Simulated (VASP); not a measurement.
Level of theory: r2SCAN meta-GGA, VASP's PBE PAW potentials (set 64) (plane waves; VASP 6.6.1).

The input files of a VASP run:

File KPOINTS:
```
Automatic
0
Gamma
11 11 11
0 0 0
```

INCAR:
```
SYSTEM = As
PREC = Accurate
ENCUT = 520
EDIFF = 1E-6
NELM = 100
ALGO = Normal
LREAL = .FALSE.
LASPH = .TRUE.
ISMEAR = 1
SIGMA = 0.1
METAGGA = R2SCAN
LMIXTAU = .TRUE.
LMAXMIX = 4
LWAVE = .FALSE.
LCHARG = .FALSE.
IBRION = 2
ISIF = 3
NSW = 60
EDIFFG = -0.01
```

File POSCAR:
```
As
1
    3.6803640000    -1.8800000000     0.0000000000
    3.6803640000     1.8800000000     0.0000000000
    2.7200240000     0.0000000000     3.1114220000
As
2
Direct
  0.2270000000   0.2270000000   0.2270000000
  0.7730000000   0.7730000000   0.7730000000
```

POTCAR, in this order: As (PBE.64 set). Program: vasp_std.

Output

**OUTCAR**
```
 ion  position               nearest neighbor table
   1  0.227  0.227  0.227-   2 2.52   2 2.52   2 2.52
   2  0.773  0.773  0.773-   1 2.52   1 2.52   1 2.52
  LATTYP: Found a trigonal (rhomboedric) cell.
 ALAT       =     4.1327326520
 COS(alpha) =     0.5861231962
 Subroutine PRICEL returns:
 Original cell was already a primitive cell.
 Subroutine GETGRP returns: Found 12 space group operations
The static configuration has the point symmetry D_3d.
The dynamic configuration has the point symmetry D_3d.
 Subroutine INISYM returns: Found 12 space group operations
 Subroutine IBZKPT returns following result:
 Found    146 irreducible k-points:

 Following reciprocal coordinates:
            Coordinates               Weight
  0.000000  0.000000  0.000000      1.000000
  0.090909  0.000000 -0.000000      6.000000
  0.181818  0.000000  0.000000      6.000000
  0.272727 -0.000000 -0.000000      6.000000
  0.363636  0.000000 -0.000000      6.000000
  0.454545 -0.000000 -0.000000      6.000000
  0.090909  0.090909 -0.000000      6.000000
  0.181818  0.090909 -0.000000     12.000000
  0.272727  0.090909 -0.000000     12.000000
  0.363636  0.090909 -0.000000     12.000000
  0.454545  0.090909 -0.000000     12.000000
 -0.454545  0.090909  0.000000     12.000000
 -0.363636  0.090909  0.000000     12.000000
 -0.272727  0.090909  0.000000     12.000000
 -0.181818  0.090909 -0.000000     12.000000
 -0.090909  0.090909  0.000000      6.000000
  0.181818  0.181818 -0.000000      6.000000
  0.272727  0.181818 -0.000000     12.000000
  0.363636  0.181818 -0.000000     12.000000
  0.454545  0.181818 -0.000000     12.000000
 -0.454545  0.181818  0.000000     12.000000
 -0.363636  0.181818  0.000000     12.000000
 -0.272727  0.181818  0.000000     12.000000
 -0.181818  0.181818  0.000000      6.000000
  0.272727  0.272727 -0.000000      6.000000
  0.363636  0.272727 -0.000000     12.000000
  0.454545  0.272727  0.000000     12.000000
 -0.454545  0.272727  0.000000     12.000000
 -0.363636  0.272727  0.000000     12.000000
 -0.272727  0.272727  0.000000      6.000000
  0.363636  0.363636 -0.000000      6.000000
  0.454545  0.363636 -0.000000     12.000000
 -0.454545  0.363636  0.000000     12.000000
 -0.363636  0.363636  0.000000      6.000000
  0.454545  0.454545 -0.000000      6.000000
 -0.454545  0.454545  0.000000      6.000000
  0.090909  0.090909  0.090909      2.000000
  0.181818  0.090909  0.090909      6.000000
  0.272727  0.090909  0.090909      6.000000
  0.363636  0.090909  0.090909      6.000000
   k-points           NKPTS =    146   k-points in BZ     NKDIM =    146   number of bands    NBANDS=      9
   number of dos      NEDOS =    301   number of ions     NIONS =      2
   total plane-waves  NPLWV =  32768
   dimension x,y,z NGX =    32 NGY =   32 NGZ =   32
   dimension x,y,z NGXF=    64 NGYF=   64 NGZF=   64
   ions per type =               2
   PREC   = accura    normal or accurate (medium, high low for compatibility)
   ISTART =      0    job   : 0-new  1-cont  2-samecut
   ICHARG =      2    charge: 1-file 2-atom 10-const
   ISPIN  =      1    spin polarized calculation?
   LNONCOLLINEAR =      F non collinear calculations
   LSORBIT =      F    spin-orbit coupling
   INIWAV =      1    electr: 0-lowe 1-rand  2-diag
   ENCUT  =  520.0 eV  38.22 Ry    6.18 a.u.   7.68  7.68  7.68*2*pi/ulx,y,z
   NELM   =    100;   NELMIN=  2; NELMDL= -5     # of ELM steps
   EDIFF  = 0.1E-05   stopping-criterion for ELM
   LREAL  =      F    real-space projection
   NLSPLINE    = F    spline interpolate recip. space projectors
...
```

File OSZICAR:
```
...
DAV:   2    -0.293861874195E+02    0.11001E-02   -0.33228E-03  2739   0.426E-01    0.906E-02
DAV:   3    -0.293854733736E+02    0.71405E-03   -0.27450E-03  2870   0.306E-01    0.297E-02
DAV:   4    -0.293855290608E+02   -0.55687E-04   -0.22546E-04  2723   0.134E-01    0.197E-02
DAV:   5    -0.293854916294E+02    0.37431E-04   -0.22720E-04  2641   0.134E-01    0.118E-02
DAV:   6    -0.293855326387E+02   -0.41009E-04   -0.12279E-04  2629   0.953E-02    0.181E-03
DAV:   7    -0.293855333108E+02   -0.67204E-06   -0.36399E-06  2718   0.193E-02
  18 F= -.29385533E+02 E0= -.29385570E+02  d E =-.163454E-02
       N       E                     dE             d eps       ncg     rms          rms(c)
DAV:   1    -0.293931210723E+02   -0.75884E-02   -0.36936E-01  2628   0.341E+00    0.294E-01
DAV:   2    -0.293888283310E+02    0.42927E-02   -0.13158E-02  2737   0.846E-01    0.180E-01
DAV:   3    -0.293859052935E+02    0.29230E-02   -0.10695E-02  2888   0.601E-01    0.591E-02
DAV:   4    -0.293862009906E+02   -0.29570E-03   -0.88913E-04  2731   0.268E-01    0.389E-02
DAV:   5    -0.293859345834E+02    0.26641E-03   -0.92036E-04  2640   0.270E-01    0.234E-02
DAV:   6    -0.293862207458E+02   -0.28616E-03   -0.49937E-04  2628   0.195E-01    0.362E-03
DAV:   7    -0.293862237887E+02   -0.30430E-05   -0.15134E-05  2712   0.395E-02    0.318E-03
DAV:   8    -0.293862278646E+02   -0.40758E-05   -0.24332E-06  2740   0.168E-02    0.173E-03
DAV:   9    -0.293862285036E+02   -0.63906E-06   -0.32415E-07  1616   0.594E-03
  19 F= -.29386229E+02 E0= -.29386278E+02  d E =-.232974E-02
       N       E                     dE             d eps       ncg     rms          rms(c)
DAV:   1    -0.293870611986E+02   -0.83333E-03   -0.83836E-04  2632   0.173E-01    0.116E-02
DAV:   2    -0.293870587735E+02    0.24250E-05   -0.28396E-05  2841   0.401E-02    0.686E-03
DAV:   3    -0.293870539425E+02    0.48310E-05   -0.13472E-05  3097   0.234E-02    0.195E-03
DAV:   4    -0.293870549917E+02   -0.10492E-05   -0.23166E-06  2664   0.133E-02    0.919E-04
DAV:   5    -0.293870550985E+02   -0.10686E-06   -0.91943E-07  1851   0.829E-03
  20 F= -.29387055E+02 E0= -.29387104E+02  d E =-.826595E-03
       N       E                     dE             d eps       ncg     rms          rms(c)
DAV:   1    -0.293895016420E+02   -0.24467E-02   -0.75402E-03  2634   0.519E-01    0.350E-02
DAV:   2    -0.293894843931E+02    0.17249E-04   -0.26226E-04  2851   0.122E-01    0.203E-02
DAV:   3    -0.293894467754E+02    0.37618E-04   -0.11233E-04  3065   0.667E-02    0.538E-03
DAV:   4    -0.293894560103E+02   -0.92349E-05   -0.16457E-05  2659   0.359E-02    0.272E-03
DAV:   5    -0.293894559659E+02    0.44411E-07   -0.59416E-06  2635   0.207E-02
  21 F= -.29389456E+02 E0= -.29389503E+02  d E =-.322746E-02
       N       E                     dE             d eps       ncg     rms          rms(c)
DAV:   1    -0.293940863017E+02   -0.46303E-02   -0.30199E-02  2634   0.104E+00    0.699E-02
DAV:   2    -0.293940210236E+02    0.65278E-04   -0.10524E-03  2852   0.244E-01    0.406E-02
DAV:   3    -0.293938796796E+02    0.14134E-03   -0.44404E-04  3055   0.133E-01    0.108E-02
DAV:   4    -0.293939125507E+02   -0.32871E-04   -0.60916E-05  2666   0.692E-02    0.538E-03
DAV:   5    -0.293939127910E+02   -0.24026E-06   -0.22183E-05  2643   0.400E-02    0.351E-03
DAV:   6    -0.293939156359E+02   -0.28450E-05   -0.11032E-05  2644   0.282E-02    0.845E-04
DAV:   7    -0.293939159884E+02   -0.35244E-06   -0.15640E-06  2594   0.106E-02
  22 F= -.29393916E+02 E0= -.29393960E+02  d E =-.768748E-02
       N       E                     dE             d eps       ncg     rms          rms(c)
DAV:   1    -0.294021454395E+02   -0.82298E-02   -0.11978E-01  2634   0.206E+00    0.139E-01
DAV:   2    -0.294018956144E+02    0.24983E-03   -0.41606E-03  2845   0.485E-01    0.811E-02
DAV:   3    -0.294013396117E+02    0.55600E-03   -0.17786E-03  3028   0.266E-01    0.215E-02
DAV:   4    -0.294014727968E+02   -0.13319E-03   -0.26345E-04  2658   0.143E-01    0.109E-02
DAV:   5    -0.294014758954E+02   -0.30986E-05   -0.89755E-05  2637   0.807E-02    0.661E-03
DAV:   6    -0.294014869060E+02   -0.11011E-04   -0.42517E-05  2650   0.553E-02    0.177E-03
DAV:   7    -0.294014883997E+02   -0.14937E-05   -0.60157E-06  2676   0.203E-02    0.213E-03
DAV:   8    -0.294014866137E+02    0.17860E-05   -0.23346E-06  2689   0.160E-02    0.798E-04
DAV:   9    -0.294014882104E+02   -0.15967E-05   -0.14361E-06  2649   0.134E-02    0.162E-04
DAV:  10    -0.294014883097E+02   -0.99235E-07   -0.39687E-08  1320   0.202E-03
  23 F= -.29401488E+02 E0= -.29401524E+02  d E =-.152598E-01
       N       E                     dE             d eps       ncg     rms          rms(c)
DAV:   1    -0.294140451816E+02   -0.12557E-01   -0.47681E-01  2635   0.410E+00    0.275E-01
DAV:   2    -0.294130884578E+02    0.95672E-03   -0.16578E-02  2846   0.967E-01    0.161E-01
DAV:   3    -0.294110300112E+02    0.20584E-02   -0.70012E-03  3043   0.528E-01    0.433E-02
DAV:   4    -0.294114563563E+02   -0.42635E-03   -0.10224E-03  2662   0.279E-01    0.217E-02
DAV:   5    -0.294114995679E+02   -0.43212E-04   -0.35946E-04  2640   0.161E-01    0.140E-02
DAV:   6    -0.294115097741E+02   -0.10206E-04   -0.17417E-04  2643   0.111E-01    0.356E-03
DAV:   7    -0.294115164939E+02   -0.67197E-05   -0.26276E-05  2675   0.435E-02    0.452E-03
DAV:   8    -0.294115055917E+02    0.10902E-04   -0.11373E-05  2673   0.361E-02    0.197E-03
DAV:   9    -0.294115157427E+02   -0.10151E-04   -0.67255E-06  2640   0.286E-02    0.398E-04
DAV:  10    -0.294115160977E+02   -0.35500E-06   -0.17726E-07  1441   0.429E-03
  24 F= -.29411516E+02 E0= -.29411540E+02  d E =-.252876E-01
       N       E                     dE             d eps       ncg     rms          rms(c)
DAV:   1    -0.294224689335E+02   -0.10953E-01   -0.18954E+00  2641   0.814E+00    0.541E-01
DAV:   2    -0.294188632224E+02    0.36057E-02   -0.66764E-02  2828   0.194E+00    0.318E-01
DAV:   3    -0.294115216494E+02    0.73416E-02   -0.26487E-02  3040   0.103E+00    0.850E-02
DAV:   4    -0.294128577278E+02   -0.13361E-02   -0.36918E-03  2670   0.528E-01    0.431E-02
DAV:   5    -0.294130642551E+02   -0.20653E-03   -0.12219E-03  2639   0.299E-01    0.260E-02
DAV:   6    -0.294130886304E+02   -0.24375E-04   -0.62024E-04  2637   0.210E-01    0.717E-03
DAV:   7    -0.294131207978E+02   -0.32167E-04   -0.95048E-05  2682   0.821E-02    0.860E-03
DAV:   8    -0.294130926508E+02    0.28147E-04   -0.31191E-05  2677   0.582E-02    0.331E-03
DAV:   9    -0.294131185026E+02   -0.25852E-04   -0.20381E-05  2642   0.483E-02    0.774E-04
DAV:  10    -0.294131197328E+02   -0.12302E-05   -0.70192E-07  1940   0.821E-03    0.438E-04
DAV:  11    -0.294131197645E+02   -0.31678E-07   -0.24035E-08  1328   0.152E-03
  25 F= -.29413120E+02 E0= -.29413134E+02  d E =-.268913E-01
       N       E                     dE             d eps       ncg     rms          rms(c)
DAV:   1    -0.294167982166E+02   -0.36785E-02   -0.33446E-01  2640   0.344E+00    0.232E-01
DAV:   2    -0.294162440522E+02    0.55416E-03   -0.11491E-02  2812   0.802E-01    0.128E-01
DAV:   3    -0.294148595289E+02    0.13845E-02   -0.45842E-03  3068   0.424E-01    0.351E-02
DAV:   4    -0.294152243011E+02   -0.36477E-03   -0.64276E-04  2660   0.222E-01    0.177E-02
DAV:   5    -0.294151292145E+02    0.95087E-04   -0.39284E-04  2633   0.168E-01    0.146E-02
DAV:   6    -0.294152424361E+02   -0.11322E-03   -0.21319E-04  2630   0.121E-01    0.270E-03
DAV:   7    -0.294152446490E+02   -0.22129E-05   -0.11451E-05  2721   0.290E-02    0.336E-03
DAV:   8    -0.294152351681E+02    0.94810E-05   -0.85721E-06  2675   0.307E-02    0.190E-03
DAV:   9    -0.294152442360E+02   -0.90680E-05   -0.54689E-06  2637   0.247E-02    0.143E-04
DAV:  10    -0.294152443886E+02   -0.15258E-06   -0.13173E-07  1397   0.386E-03
  26 F= -.29415244E+02 E0= -.29415261E+02  d E =-.290159E-01
```

### OUTCAR
```
------------------------ aborting loop because EDIFF is reached ----------------------------------------
  FORCE on cell =-STRESS in cart. coord.  units (eV):
  Direction    XX          YY          ZZ          XY          YZ          ZX
  --------------------------------------------------------------------------------------
  Total       -0.0051008     -0.0157076     -0.0146971     -0.0000000     -0.0000000      0.0032738
  in kB       -0.1443055     -0.4443804     -0.4157938     -0.0000000     -0.0000000      0.0926181
  external PRESSURE =      -0.3348266 kB  Pullay stress =       0.0000000 kB
  volume of cell :       56.63
      direct lattice vectors                 reciprocal lattice vectors
     5.154000871 -1.794981748  0.506207897     0.110202071 -0.278554364 -0.134295747
     5.154000871  1.794981748  0.506207897     0.110202071  0.278554364 -0.134295747
     4.237089718  0.000000000  3.476923666    -0.032088802 -0.000000000  0.326715006
 POSITION                                       TOTAL-FORCE (eV/Angst)
 -----------------------------------------------------------------------------------
      3.07840      0.00000      0.95015        -0.000059     -0.000000     -0.000018
     11.46669      0.00000      3.53919         0.000059      0.000000      0.000018
 -----------------------------------------------------------------------------------
    total drift:                                0.000000      0.000000      0.000000
  FREE ENERGIE OF THE ION-ELECTRON SYSTEM (eV)
  ---------------------------------------------------
  free  energy   TOTEN  =       -29.4152443886 eV

  energy  without entropy=      -29.4152938582  energy(sigma->0) =      -29.41526088

 reached required accuracy - stopping structural energy minimisation
```
(Selected blocks of OUTCAR.)

File CONTCAR:
```
As
   1.00000000000000
     5.1540008713021130   -1.7949817480060177    0.5062078969066419
     5.1540008713021113    1.7949817480060177    0.5062078969066419
     4.2370897175559303    0.0000000000000004    3.4769236662853866
  As
     2
Direct
     0.2116450812897701    0.2116450812897701    0.2116450812794478
     0.7883549187102298    0.7883549187102298    0.7883549187205522
```

Energy and stress use the plane-wave basis of the starting cell.

The starting structure is grey arsenic (A7), a layered semimetal. In this run, which has no dispersion correction, the layers move far apart: the cell grows from 43.06 to 56.63 Å^3 and a gap opens. The final cell is thus a stack of weakly bound layers, not the dense structure of real grey arsenic. Since the cell changed so much, its energy and volume need a fresh run with a new basis. Symmetry was kept, so distortions that lower it aren't found.
